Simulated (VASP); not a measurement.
# BaGe3 in VASP: further runs, part 2 of 2

VASP 6.6.1. The steps go on from the part before.

## (5) Single point, PBEsol (22.96 Å³/atom)

This run uses another cell than the first one, of 22.96 Å³/atom.

The input, INCAR:

```
SYSTEM = BaGe3
PREC = Accurate
ENCUT = 520
EDIFF = 1E-6
ISMEAR = 0
SIGMA = 0.05
LREAL = .False.
LASPH = .True.
NELM = 100
ALGO = Normal
ISIF = 2
LWAVE = .False.
LCHARG = .False.
GGA = PS
NBANDS = 34
```

The input, KPOINTS:

```
regular mesh
0
Gamma
  8 8 8
  0 0 0
```

The input, POSCAR:

```
BaGe3
1.0
    4.5119066499      0.0000000000      0.0000000000
    0.0000000000      4.5119066499      0.0000000000
    0.0000000000      0.0000000000      4.5119066499
Ba Ge
1 3
Direct
    0.0000000000      0.0000000000      0.0000000000
    0.0000000000      0.5000000000      0.5000000000
    0.5000000000      0.5000000000      0.0000000000
    0.5000000000      0.0000000000      0.5000000000
```

Potentials or basis: VASP PAW PBE potentials, release 64 (Ba_sv, Ge_d).

The run is started by

```console
$ cat potpaw_PBE.64/Ba_sv/POTCAR potpaw_PBE.64/Ge_d/POTCAR > POTCAR
$ mpirun -np 1 vasp_std > vasp.out
```

OUTCAR:

```text
SYSTEM = BaGe3
   PREC = Accurate
   ENCUT = 520
   EDIFF = 1E-6
   ISMEAR = 0
   LREAL = .False.
   LASPH = .True.
   NELM = 100
   ISIF = 2
   GGA = PS

 ion  position               nearest neighbor table
   1  0.000  0.000  0.000-   2 3.19   3 3.19   4 3.19   2 3.19   4 3.19   2 3.19   3 3.19   2 3.19
                             3 3.19   4 3.19   4 3.19   3 3.19
   2  0.000  0.500  0.500-   1 3.19   1 3.19   1 3.19   1 3.19
   3  0.500  0.500  0.000-   1 3.19   1 3.19   1 3.19   1 3.19
   4  0.500  0.000  0.500-   1 3.19   1 3.19   1 3.19   1 3.19

  LATTYP: Found a simple cubic cell.
 ALAT       =     4.5119066499

  Lattice vectors:

 A1 = (   4.5119066499,   0.0000000000,   0.0000000000)
 A2 = (   0.0000000000,   4.5119066499,   0.0000000000)
 A3 = (   0.0000000000,   0.0000000000,   4.5119066499)

Analysis of symmetry for initial positions (statically):
=====================================================================
 Subroutine PRICEL returns:
 Original cell was already a primitive cell.

 Routine SETGRP: Setting up the symmetry group for a
 simple cubic supercell.

 Subroutine GETGRP returns: Found 48 space group operations
 (whereof 48 operations were pure point group operations)
 out of a pool of 48 trial point group operations.

The static configuration has the point symmetry O_h .

Analysis of symmetry for dynamics (positions and initial velocities):
=====================================================================
 Subroutine PRICEL returns:
 Original cell was already a primitive cell.

 Routine SETGRP: Setting up the symmetry group for a
 simple cubic supercell.

 Subroutine GETGRP returns: Found 48 space group operations
 (whereof 48 operations were pure point group operations)
 out of a pool of 48 trial point group operations.

The dynamic configuration has the point symmetry O_h .

 Subroutine INISYM returns: Found 48 space group operations
 (whereof 48 operations are pure point group operations),
[... 119 lines left out ...]
     AMIX     =   0.40;   BMIX     =  1.00
     AMIX_MAG =   1.60;   BMIX_MAG =  1.00
  volume/ion in A,a.u.               =      22.96       154.96
  Fermi-wavevector in a.u.,A,eV,Ry     =   1.354303  2.559262 24.954944  1.834137
  Thomas-Fermi vector in A             =   2.481486
   LORBIT       =      0    0 simple, 1 ext, 2 COOP (PROOUT), +10 PAW based schemes
   GGA     = PS    functional components
   LHFCALC =     F    Hartree Fock is set to
   AEXX    =    0.0000 exact exchange contribution
   IVDW    =     0    specifies the selected vdW correction
   LEPSILON=     F    determine dielectric tensor
   LRPA    =     F    only Hartree local field effects (RPA)
 non-spin polarized calculation
 Gauss-broadening in eV      SIGMA  =   0.05
  energy-cutoff  :      520.00
  volume of cell :       91.85
 maximum number of plane-waves:      2517
 NGX is ok and might be reduce to    36
   NGX = 17   NGY = 17   NGZ = 17

 number of electron      51.9999965 magnetization

 Free energy of the ion-electron system (eV)
  ---------------------------------------------------
  ext. energy  EPLUGINS =         0.00000000
  ---------------------------------------------------
  free energy    TOTEN  =       -17.30840839 eV

  energy without entropy =      -17.30740242  energy(sigma->0) =      -17.30790540

 E-fermi :   4.9251     XC(G=0): -10.7702

 val. band max:        4.8576756570   @ k =   0.5000   0.1250   0.0000
 cond. band min:       4.9341645078   @ k =   0.1250   0.1250   0.1250
 fundamental gap:      0.0764888508
 Fermi energy:         4.9250617395

 k-point     1 :       0.0000    0.0000    0.0000
  band No.  band energies     occupation
      1     -21.7330      2.00000
      2     -19.4578      2.00000
      3     -19.4578      2.00000
      4     -19.4578      2.00000
      5     -19.4536      2.00000
      6     -19.4169      2.00000
[... 877 lines left out ...]
     33      11.0165      0.00000
     34      11.9869      0.00000

 [... further k-points ...]

------------------------ aborting loop because EDIFF is reached ----------------------------------------

  FORCE on cell =-STRESS in cart. coord.  units (eV):
  Direction    XX          YY          ZZ          XY          YZ          ZX
  --------------------------------------------------------------------------------------
  -------------------------------------------------------------------------------------
  Total        1.1048798      1.1048798      1.1048798      0.0000000      0.0000000      0.0000000
  in kB       19.2728218     19.2728218     19.2728218      0.0000000      0.0000000      0.0000000
  external PRESSURE =      19.2728218 kB  Pullay stress =       0.0000000 kB

 VOLUME and BASIS-vectors are now :
 -----------------------------------------------------------------------------
  energy-cutoff  :      520.00
  volume of cell :       91.85
      direct lattice vectors                 reciprocal lattice vectors
     4.511906650  0.000000000  0.000000000     0.221635791  0.000000000  0.000000000
     0.000000000  4.511906650  0.000000000     0.000000000  0.221635791  0.000000000
     0.000000000  0.000000000  4.511906650     0.000000000  0.000000000  0.221635791

 POSITION                                       TOTAL-FORCE (eV/Angst)
 -----------------------------------------------------------------------------------
      0.00000      0.00000      0.00000         0.000000      0.000000      0.000000
      0.00000      2.25595      2.25595         0.000000      0.000000      0.000000
      2.25595      2.25595      0.00000         0.000000      0.000000      0.000000
      2.25595      0.00000      2.25595         0.000000      0.000000      0.000000
 -----------------------------------------------------------------------------------
    total drift:                                0.000000      0.000000      0.000000

  FREE ENERGIE OF THE ION-ELECTRON SYSTEM (eV)
  ---------------------------------------------------
  free  energy   TOTEN  =       -17.3084083861 eV

  energy  without entropy=      -17.3074024153  energy(sigma->0) =      -17.30790540
```

OSZICAR:

```text
N       E                     dE             d eps       ncg     rms          rms(c)
DAV:   1     0.489117296536E+03    0.48912E+03   -0.25369E+04  2798   0.375E+03
DAV:   2     0.673602838187E+02   -0.42176E+03   -0.40720E+03  2380   0.780E+02
DAV:   3    -0.129518107042E+02   -0.80312E+02   -0.78893E+02  2726   0.201E+02
DAV:   4    -0.175596932342E+02   -0.46079E+01   -0.45757E+01  3140   0.525E+01
DAV:   5    -0.176994796718E+02   -0.13979E+00   -0.13955E+00  3194   0.912E+00    0.835E+00
DAV:   6    -0.173734962808E+02    0.32598E+00   -0.49243E-01  3156   0.596E+00    0.449E+00
DAV:   7    -0.173103362636E+02    0.63160E-01   -0.31313E-01  3314   0.351E+00    0.810E-01
DAV:   8    -0.173085318948E+02    0.18044E-02   -0.46497E-02  2948   0.229E+00    0.150E-01
DAV:   9    -0.173084177614E+02    0.11413E-03   -0.25842E-03  3110   0.537E-01    0.936E-02
DAV:  10    -0.173084095822E+02    0.81791E-05   -0.20774E-04  3128   0.155E-01    0.452E-02
DAV:  11    -0.173084107186E+02   -0.11363E-05   -0.35449E-05  3244   0.825E-02    0.155E-02
DAV:  12    -0.173084083748E+02    0.23438E-05   -0.31852E-06  2310   0.211E-02    0.677E-03
DAV:  13    -0.173084083861E+02   -0.11343E-07   -0.36213E-07  1470   0.604E-03
   1 F= -.17308408E+02 E0= -.17307905E+02  d E =-.100597E-02
```

Wall time 1.9 min (1 thread of Oxide Virtual Turin-like, shared host); peak memory 0.22 GiB.

What came out:

```
Free energy            : -17.3084 eV
Pressure               : 1.9 GPa
Band gap on the k mesh : zero (bands 26 and 27 overlap by 2.07 eV)
```

Caveat: the PAW data sets were made with another functional, which shifts forces and pressure a little; spin-orbit coupling is left out, which moves the levels of the heavy elements.

## (6) Single point, PBEsol

This run uses another cell than the first one, of 23.43 Å³/atom.

The input, INCAR:

```
  ALGO = Fast
  EDIFF = 1E-6
  ENCUT = 520
  GGA = PS
  ISIF = 2
  ISMEAR = 0
  LASPH = T
  LCHARG = F
  LREAL = F
  LWAVE = F
  NBANDS = 34
  NELM = 100
  PREC = Accurate
  SIGMA = 0.05
```

The input, KPOINTS:

```
k-points
0
Gamma
  8 8 8
```

The input, POSCAR:

```
BaGe3
1.0
    4.5423934304      0.0227119672      0.0000000000
    0.0227119672      4.5423934304      0.0000000000
    0.0000000000      0.0000000000      4.5423934304
Ba Ge
1 3
Direct
    0.0000000000      0.0000000000      0.0000000000
    0.0000000000      0.5000000000      0.5000000000
    0.5000000000      0.5000000000      0.0000000000
    0.5000000000      0.0000000000      0.5000000000
```

Potentials or basis: VASP PAW PBE potentials, release 64 (Ba_sv, Ge_d).

The run is started by

```console
$ cat potpaw_PBE.64/Ba_sv/POTCAR potpaw_PBE.64/Ge_d/POTCAR > POTCAR
$ mpirun -np 1 vasp_std > vasp.out
```

OUTCAR:

```text
EDIFF = 1E-6
   ENCUT = 520
   GGA = PS
   ISIF = 2
   ISMEAR = 0
   LASPH = T
   LREAL = F
   NELM = 100
   PREC = Accurate

 ion  position               nearest neighbor table
   1  0.000  0.000  0.000-   3 3.20   3 3.20   2 3.21   4 3.21   2 3.21   2 3.21   2 3.21   4 3.21
                             4 3.21   4 3.21   3 3.23   3 3.23
   2  0.000  0.500  0.500-   1 3.21   1 3.21   1 3.21   1 3.21
   3  0.500  0.500  0.000-   1 3.20   1 3.20   1 3.23   1 3.23
   4  0.500  0.000  0.500-   1 3.21   1 3.21   1 3.21   1 3.21

  LATTYP: Found a base centered orthorhombic cell.
 ALAT       =     6.3917948229
 B/A-ratio  =     1.0100502513
 C/A-ratio  =     0.7106600816

  Lattice vectors:

 A1 = (  -0.0227119672,  -4.5423934304,   0.0000000000)
 A2 = (   4.5423934304,   0.0227119672,   0.0000000000)
 A3 = (   0.0000000000,   0.0000000000,   4.5423934304)

Analysis of symmetry for initial positions (statically):
=====================================================================
 Subroutine PRICEL returns:
 Original cell was already a primitive cell.

 Routine SETGRP: Setting up the symmetry group for a
 base centered orthorhombic supercell.

 Subroutine GETGRP returns: Found  8 space group operations
 (whereof  8 operations were pure point group operations)
 out of a pool of  8 trial point group operations.

The static configuration has the point symmetry D_2h.

Analysis of symmetry for dynamics (positions and initial velocities):
=====================================================================
 Subroutine PRICEL returns:
 Original cell was already a primitive cell.

 Routine SETGRP: Setting up the symmetry group for a
 base centered orthorhombic supercell.

[... 124 lines left out ...]
   EFERMI_NEDOS =   21; number of points for ismear=-14 and -15
   IALGO  =     68    algorithm
   IMIX   =      4    mixing-type and parameters
     AMIX     =   0.40;   BMIX     =  1.00
     AMIX_MAG =   1.60;   BMIX_MAG =  1.00
  volume/ion in A,a.u.               =      23.43       158.12
  Fermi-wavevector in a.u.,A,eV,Ry     =   1.345225  2.542106 24.621502  1.809629
  Thomas-Fermi vector in A             =   2.473155
   LORBIT       =      0    0 simple, 1 ext, 2 COOP (PROOUT), +10 PAW based schemes
   GGA     = PS    functional components
   LHFCALC =     F    Hartree Fock is set to
   AEXX    =    0.0000 exact exchange contribution
   IVDW    =     0    specifies the selected vdW correction
   LEPSILON=     F    determine dielectric tensor
   LRPA    =     F    only Hartree local field effects (RPA)
 non-spin polarized calculation
 RMM-DIIS sequential band-by-band and
 Gauss-broadening in eV      SIGMA  =   0.05
  energy-cutoff  :      520.00
  volume of cell :       93.72
 maximum number of plane-waves:      2546
 NGX is ok and might be reduce to    36
   NGX = 17   NGY = 17   NGZ = 17

 number of electron      51.9999966 magnetization

 Free energy of the ion-electron system (eV)
  ---------------------------------------------------
  ext. energy  EPLUGINS =         0.00000000
  ---------------------------------------------------
  free energy    TOTEN  =       -17.32322148 eV

  energy without entropy =      -17.32256988  energy(sigma->0) =      -17.32289568

 E-fermi :   4.7612     XC(G=0): -10.6748

 val. band max:        4.7510208637   @ k =  -0.1250   0.1250   0.1250
 cond. band min:       4.8032801230   @ k =   0.1250   0.1250   0.1250
 fundamental gap:      0.0522592593
 Fermi energy:         4.7611992194

 k-point     1 :       0.0000    0.0000    0.0000
  band No.  band energies     occupation
      1     -21.9231      2.00000
      2     -19.6248      2.00000
      3     -19.6245      2.00000
      4     -19.6244      2.00000
      5     -19.6222      2.00000
      6     -19.5874      2.00000
[... 877 lines left out ...]
     33       9.6237      0.00000
     34       9.8959      0.00000

 [... further k-points ...]

------------------------ aborting loop because EDIFF is reached ----------------------------------------

  FORCE on cell =-STRESS in cart. coord.  units (eV):
  Direction    XX          YY          ZZ          XY          YZ          ZX
  --------------------------------------------------------------------------------------
  -------------------------------------------------------------------------------------
  Total        0.4352226      0.4352226      0.4262104     -0.2210790      0.0000000      0.0000000
  in kB        7.4400973      7.4400973      7.2860346     -3.7793297      0.0000000      0.0000000
  external PRESSURE =       7.3887431 kB  Pullay stress =       0.0000000 kB

 VOLUME and BASIS-vectors are now :
 -----------------------------------------------------------------------------
  energy-cutoff  :      520.00
  volume of cell :       93.72
      direct lattice vectors                 reciprocal lattice vectors
     4.542393430  0.022711967  0.000000000     0.220153762 -0.001100769  0.000000000
     0.022711967  4.542393430  0.000000000    -0.001100769  0.220153762  0.000000000
     0.000000000  0.000000000  4.542393430     0.000000000  0.000000000  0.220148258

 POSITION                                       TOTAL-FORCE (eV/Angst)
 -----------------------------------------------------------------------------------
      0.00000      0.00000      0.00000         0.000000      0.000000      0.000000
      0.01136      2.27120      2.27120         0.000000      0.000000      0.000000
      2.28255      2.28255      0.00000        -0.000000      0.000000      0.000000
      2.27120      0.01136      2.27120        -0.000000      0.000000      0.000000
 -----------------------------------------------------------------------------------
    total drift:                                0.000000      0.000000      0.000000

  FREE ENERGIE OF THE ION-ELECTRON SYSTEM (eV)
  ---------------------------------------------------
  free  energy   TOTEN  =       -17.3232214783 eV

  energy  without entropy=      -17.3225698838  energy(sigma->0) =      -17.32289568
```

stdout:

```text
POSCAR found type information on POSCAR BaGe
 POSCAR found :  2 types and       4 ions
 scaLAPACK will be used
 -----------------------------------------------------------------------------
|                                                                             |
|                                                                             |
[... 21 lines left out ...]
WARNING in EDDRMM: call to ZHEGV failed, returncode =   6  3     17
WARNING in EDDRMM: call to ZHEGV failed, returncode =   6  3     21
WARNING in EDDRMM: call to ZHEGV failed, returncode =   6  3     22
WARNING in EDDRMM: call to ZHEGV failed, returncode =   8  4     21
WARNING in EDDRMM: call to ZHEGV failed, returncode =   6  3     28
WARNING in EDDRMM: call to ZHEGV failed, returncode =   8  4     17
WARNING in EDDRMM: call to ZHEGV failed, returncode =   6  3     18
WARNING in EDDRMM: call to ZHEGV failed, returncode =   8  4     21
```

Run time: 9.5 min. Hardware: 1 thread of Oxide Virtual Turin-like, shared host; peak memory 0.38 GiB.

What came out:

```
Free energy            : -17.3232 eV
Pressure               : 0.7 GPa
Band gap on the k mesh : zero (bands 26 and 27 overlap by 1.98 eV)
```

Caveat: the PAW data sets were made with another functional, which shifts forces and pressure a little; spin-orbit coupling is left out, which moves the levels of the heavy elements.

## (7) Summary

```tsv
cell	gap on the mesh (eV)	pressure (GPa)
a = 4.572 Å, 4 atoms	none	-0.3
a = 4.602 Å, 4 atoms	none	-1.3
a = 4.481 Å, 4 atoms	none	3.3
a = 4.512 Å, 4 atoms	none	1.9
a = 4.542 Å, angles 90.0, 90.0, 89.4°, 4 atoms	none	0.7
```

Alike in all rows: task single point; level PBEsol; potentials or basis VASP PAW PBE potentials, release 64 (Ba_sv, Ge_d); no spin polarisation; k mesh 8 × 8 × 8; cutoff (eV) 520; smearing gaussian 0.05 eV.

Caveats: the PAW data sets were made with another functional, which shifts forces and pressure a little; spin-orbit coupling is left out, which moves the levels of the heavy elements; the cell stands under pressure (at least some runs).

Absolute energies hang on the potentials; compare differences alone.

The gap in the log of VASP goes by the Fermi energy; the results here count the filled bands.